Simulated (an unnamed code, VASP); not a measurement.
# SiSe2 (1T-SiSe2, 1 layer) in two plane-wave programs, part 2 of 2

Aim: how closely do two programs agree when they are given the same cell, functional and k mesh? Of the first pair: The structure shown is the start of the unnamed-code relaxation below; VASP solves that cell, so the two are compared at the walk's first step.

VASP 6.6.1 and the unnamed code.

So far: The structure; the unnamed code: relaxation, PBE; VASP: single point, PBE, start cell, pair 1.

**3. VASP: single point, PBE, start cell, pair 1 (continued)**

Level of this step: PBE; plane waves and PAW (Se, Si) (VASP).

Numbers of over 12 decimals in the logs are rounded to 6 here.

From OUTCAR (step 3):

```text
ion  position               nearest neighbor table
   1  0.667  0.333  0.446-   3 2.22   3 2.22   3 2.22   2 2.72   2 2.72   2 2.72
   2  0.333  0.667  0.554-   3 2.22   3 2.22   3 2.22   1 2.72   1 2.72   1 2.72
   3  0.000  0.000  0.500-   2 2.22   1 2.22   1 2.22   2 2.22   1 2.22   2 2.22

  LATTYP: Found a hexagonal cell.
 ALAT       =     3.5100000000
 C/A-ratio  =     4.7886182336

 Subroutine GETGRP returns: Found 12 space group operations
 (whereof 12 operations were pure point group operations)

The static configuration has the point symmetry D_3d.

 Found     19 irreducible k-points:

   k-points           NKPTS =     19   k-points in BZ     NKDIM =     19   number of bands    NBANDS=     14

   dimension x,y,z NGX =    24 NGY =   24 NGZ =  112
   dimension x,y,z NGXF=    48 NGYF=   48 NGZF=  224

   ENCUT  =  400.0 eV  29.40 Ry    5.42 a.u.   5.72  5.72 27.41*2*pi/ulx,y,z

   NELECT =      16.0000    total number of electrons

 k-points in reciprocal lattice and weights: Automatic mesh
   0.00000000  0.00000000  0.00000000       0.007
   0.08333333  0.00000000  0.00000000       0.042
   0.16666667  0.00000000  0.00000000       0.042
   0.25000000  0.00000000  0.00000000       0.042
   0.33333333  0.00000000  0.00000000       0.042
   0.41666667  0.00000000  0.00000000       0.042
   0.50000000  0.00000000  0.00000000       0.021
   0.08333333  0.08333333  0.00000000       0.042
   0.16666667  0.08333333  0.00000000       0.083
[...]
0.33333333  0.25000000  0.00000000       0.083
   0.33333333  0.33333333  0.00000000       0.014

 dipolmoment           0.000000      0.000000     -0.000000 electrons x Angstroem

 average (electrostatic) potential at core
       1 -60.1320       2 -60.1320       3 -91.7722

 E-fermi :  -0.9866

 k-point     1 :       0.0000    0.0000    0.0000
  band No.  band energies     occupation
    ...
      4      -5.2554      2.00000
      5      -5.2554      2.00000
      6      -4.8740      2.00000
      7      -4.8740      2.00000
      8      -2.4370      2.00000
      9      -0.5657      0.00044
     10       0.7122      0.00000
     11       2.9162      0.00000
     12       2.9162      0.00000
     13       2.9380      0.00000
    ...

 k-point     2 :       0.0833    0.0000    0.0000
  band No.  band energies     occupation
    ...
      4      -6.2374      2.00000
      5      -5.9912      2.00000
      6      -4.7730      2.00000
      7      -4.1210      2.00000
      8      -1.9227      2.00000
      9       0.0798      0.00000
     10       0.8945      0.00000
     11       2.2815      0.00000
     12       2.7560      0.00000
     13       3.1157      0.00000
    ...

 k-point     3 :       0.1667    0.0000    0.0000
  band No.  band energies     occupation
    ...
      4      -6.7833      2.00000
      5      -6.4047      2.00000
      6      -5.1184      2.00000
      7      -3.3457      2.00000
      8      -1.5447      1.99997
      9       0.7825      0.00000
     10       1.4007      0.00000
     11       2.4922      0.00000
     12       2.7201      0.00000
     13       3.2217      0.00000
    ...

  Total       16.8789366     16.8789347     12.6081079      0.0000000      0.0000000     -0.0000000
  in kB      150.7972742    150.7972576    112.6414744      0.0000000      0.0000000     -0.0000000
  external PRESSURE =     138.0786688 kB  Pullay stress =       0.0000000 kB

  energy-cutoff  :      400.00
  volume of cell :      179.33
      direct lattice vectors                 reciprocal lattice vectors
     3.510000000  0.000000000  0.000000000     0.284900285  0.164487265  0.000000000
    -1.755000000  3.039749000  0.000000000     0.000000000  0.328974530  0.000000000
     0.000000000  0.000000000 16.808050000     0.000000000  0.000000000  0.059495301

 POSITION                                       TOTAL-FORCE (eV/Angst)
 -----------------------------------------------------------------------------------
      1.75500      1.01325      7.50000        -0.000000      0.000000     -6.987419
      0.00000      2.02650      9.30805         0.000000     -0.000000      6.987419
      0.00000      0.00000      8.40403        -0.000000      0.000000      0.000000
 -----------------------------------------------------------------------------------
    total drift:                               -0.000000      0.000000      0.000000

  FREE ENERGIE OF THE ION-ELECTRON SYSTEM (eV)
  ---------------------------------------------------
  free  energy   TOTEN  =        -9.6226654982 eV

  energy  without entropy=       -9.6226621883  energy(sigma->0) =       -9.62266384

 vacuum level on the upper side and lower side of the slab         3.537         3.537

 total charge
# of ion       s       p       d       tot
------------------------------------------
    1        1.475   2.558   0.119   4.152
    2        1.475   2.558   0.119   4.152
    3        0.709   0.970   0.000   1.680
--------------------------------------------------
tot          3.659   6.086   0.238   9.984

[... 3 further parts left out ...]
```

**4. Side by side**

Known differences besides the potentials themselves: the data sets hold 36 valence electrons in the unnamed code (on its default PAW (the set named soft_2) files) and 16 in VASP; the cutoff is 420 eV in the unnamed code and 400 eV in VASP. Total energies have different zeros and are not compared.

Forces (eV/Å; atoms numbered as in POSCAR):

| atom | unnamed code x, y, z | VASP x, y, z |
| --- | --- | --- |
| Se1 | 0.000, 0.000, -6.942 | 0.000, 0.000, -6.987 |
| Se2 | 0.000, 0.000, 6.942 | 0.000, 0.000, 6.987 |
| Si3 | 0.000, 0.000, 0.000 | 0.000, 0.000, 0.000 |

The forces differ by 21 meV/Å r.m.s., which is 0.6 % of the r.m.s. force of 3.294 eV/Å (both taken over all components). Where the cell holds vacuum, a pressure given here is an average over it and none of the material.

**5. The unnamed code: relaxation, PBE**

This run makes the geometry at which the two programs are then compared.

The structure compared here is the end of the unnamed-code relaxation.

This is the run of step 2 again, met here at its other cell.

**6. VASP: single point, PBE, cell relaxed in part, pair 2**

The same cell, functional, mesh and smearing now go to VASP, with its own data sets.

File INCAR:

```
SYSTEM = SiSe2
PREC = Accurate
ENCUT = 500
EDIFF = 1E-06
NELM = 120
ISMEAR = -1
SIGMA = 0.05
LREAL = .FALSE.
ALGO = Normal
GGA = PE
NBANDS = 14
LORBIT = 11
LWAVE = .FALSE.
LCHARG = .FALSE.
ISIF = 2
LDIPOL = .TRUE.
IDIPOL = 3
DIPOL = 0.5 0.5 0.5
LVHAR = .TRUE.
LASPH = .TRUE.
GGA_COMPAT = .FALSE.
EFERMI = MIDGAP
NELMDL = -8
```

File POSCAR:

```
SiSe2
1.0
    3.5079471173      0.0000000000      0.0000000000
   -1.7539735587      3.0379713187      0.0000000000
    0.0000000000      0.0000000000     16.8080497781
Se Si
2 1
Direct
    0.6666666667      0.3333333333      0.4145210553
    0.3333333333      0.6666666667      0.5854789288
    0.0000000000      0.0000000000      0.5000000159
```

File KPOINTS:

```
Automatic mesh
0
Gamma
12 12 1
0 0 0
```

Potentials, in the order of the species: Se and Si (PBE family, release 64).

The run is started by

```sh
$ mpirun -np 1 vasp_std
```

The log of the run:

```text
[... set-up lines as in an earlier step ...]
 entering main loop
       N       E                     dE             d eps       ncg     rms          rms(c)
DAV:   1     0.100635335849E+03    0.10064E+03   -0.50320E+03   532   0.806E+02
DAV:   2    -0.335695461053E+01   -0.10399E+03   -0.96257E+02   900   0.147E+02
DAV:   3    -0.133174864182E+02   -0.99605E+01   -0.97663E+01   718   0.533E+01
DAV:   4    -0.135436374639E+02   -0.22615E+00   -0.22567E+00   686   0.948E+00
[...]
DAV:  20    -0.134162142112E+02   -0.15424E-04   -0.54879E-07   584   0.271E-03    0.557E-04
DAV:  21    -0.134162197578E+02   -0.55465E-05   -0.34220E-07   508   0.174E-03    0.339E-04
DAV:  22    -0.134162203929E+02   -0.63510E-06   -0.43993E-08   566   0.671E-04
   1 F= -.13416220E+02 E0= -.13416049E+02  d E =-.342029E-03
```

From OUTCAR (step 6):

```text
  Total        0.0364799      0.0364799      0.0530648     -0.0000000     -0.0000000      0.0000000
  in kB        0.3262953      0.3262953      0.4746386     -0.0000000     -0.0000000      0.0000000
  external PRESSURE =       0.3757431 kB  Pullay stress =       0.0000000 kB

 POSITION                                       TOTAL-FORCE (eV/Angst)
 -----------------------------------------------------------------------------------
      1.75397      1.01266      6.96729        -0.000000      0.000000     -0.019914
     -0.00000      2.02531      9.84076         0.000000      0.000000      0.019914
      0.00000      0.00000      8.40403         0.000000      0.000000      0.000000
 -----------------------------------------------------------------------------------
    total drift:                                0.000000     -0.000000      0.000120

  FREE ENERGIE OF THE ION-ELECTRON SYSTEM (eV)
  ---------------------------------------------------
  free  energy   TOTEN  =       -13.4162203929 eV

  energy  without entropy=      -13.4158783642  energy(sigma->0) =      -13.41604938

[... 1 part as in an earlier step ...]

[... 2 further parts left out ...]
[key lines of the parts left out:]
E-fermi :  -1.8101
```

**7. Differences**

What differs besides the data sets and the points named for the pairs above, as far as they apply: the data sets hold 36 valence electrons in the unnamed code (on its default PAW (the set named soft_2) files) and 16 in VASP; the cutoff is 420 eV in the unnamed code and 500 eV in VASP; the unnamed code's pressure holds a Pulay correction, VASP's none. Total energies have different zeros and are not compared.

Compared:

| quantity | unnamed code | VASP | difference |
| --- | --- | --- | --- |
| pressure (GPa) | 0.00 | 0.04 | -0.04 |
| gap on the k mesh (eV) | 0.492 | 0.486 | +0.006 |

The largest component of a force difference here is 19 meV/Å. A gap on the mesh is an upper bound, since the band edges may lie between its points. Where the cell holds vacuum, a pressure given here is an average over it and none of the material.

**8. Summary of results**

```yaml
r_m_s_force_difference_single_point_pbe_start_cell_pair_1: 0.64 % of the r.m.s. force
difference_in_gap_on_the_k_mesh_single_point_pbe_cell_relaxed_in_part_pair_2: 0.0062 eV
r_m_s_force_difference_single_point_pbe_cell_relaxed_in_part_pair_2: 9.0 meV/Å
```

In words: The r.m.s. force difference is 9.0 meV/Å (single point, PBE, cell relaxed in part, pair 2), within the 12 meV/Å picked in this series as the mark of a large difference. The data sets hold unlike numbers of valence electrons (36 in the unnamed code and 16 in VASP), so part of the differences may come from the potentials. Such differences can come from data sets, numerical settings and the points named under the comparisons, not from the functional's error against experiment.

[Lines on the potential files, build, host, timing and source positions are cut from VASP's logs without a mark.]

[Logs are printed without paths, hosts, clocks, repeated set-up lines and the standing remarks that a program may print on its own settings, such as how far it seeks lower states.]

[Hosts, paths, dates, database ids (printed as entryN), source tags and the programs' standing remarks are cut or masked in the printed files.]

[VASP runs that did not converge can be left out without a line of their own.]
